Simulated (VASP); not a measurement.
These are PBE GGA with D4 dispersion, VASP's PBE PAW potentials (set 64) (plane waves; VASP) values and carry that method's errors.

A VASP calculation is set up with these files.

### INCAR
```
ISMEAR  =  1   ! Methfessel-Paxton
IVDW  =  13   ! D4
ISIF  =  4
GGA  =  PE   ! PBE
LASPH  =  .TRUE.
LCHARG  =  .FALSE.
NSW  =  30
NELM  =  100
IBRION  =  2
LWAVE  =  .FALSE.
LMAXMIX  =  4
ALGO  =  Normal   ! blocked Davidson
SYSTEM  =  Cd
EDIFFG  =  -0.01
PREC  =  Accurate
LREAL  =  .FALSE.
ENCUT  =  520   ! plane-wave cut-off (eV)
SIGMA  =  0.1   ! width (eV)
EDIFF  =  1E-7
```

**KPOINTS**
```
Automatic mesh
0
Gamma
14 14 7
0 0 0
```

File POSCAR:
```
Cd
1
    1.5286899966    -2.6477690513     0.0000000000
    1.5286899966     2.6477690513     0.0000000000
    0.0000000000     0.0000000000     5.6445324686
Cd
2
Direct
  0.3333330000   0.6666670000   0.2500000000
  0.6666670000   0.3333330000   0.7500000000
```

POTCAR, in this order: Cd (PBE.64 set). Program: vasp_std.

Question: Predict the energy per atom (σ→0), dispersion energy, pressure, band gap (on the k-mesh).

Answer: 
* **energy per atom (σ→0)**: -108.9 kJ/mol of atoms
* **dispersion energy**: -74.5 kJ/mol of cells (two atoms each)
* **band gap (on the k-mesh)**: none (metal, semimetal or under 0.01 eV)
* **pressure**: -2.53 GPa

### OSZICAR
```
...
DAV:   7    -0.148375774813E+01    0.28444E-02   -0.26500E-02  3464   0.164E+00    0.159E+00
DAV:   8    -0.148442007714E+01   -0.66233E-03   -0.31775E-03  3336   0.800E-01    0.869E-02
DAV:   9    -0.148447224560E+01   -0.52168E-04   -0.26908E-05  3968   0.582E-02    0.310E-02
DAV:  10    -0.148450836921E+01   -0.36124E-04   -0.33059E-05  3424   0.668E-02    0.273E-03
DAV:  11    -0.148450826829E+01    0.10091E-06   -0.24537E-08  3128   0.168E-03    0.143E-03
DAV:  12    -0.148450810508E+01    0.16321E-06   -0.19928E-08  2016   0.132E-03    0.110E-04
DAV:  13    -0.148450811087E+01   -0.57898E-08   -0.72458E-10  1840   0.339E-04
   1 F= -.22570093E+01 E0= -.22570582E+01  d E =-.225701E+01
```

The compound is Cd in the hcp structure. This cell is one point of a volume scan, at 1.06 of the reference volume.
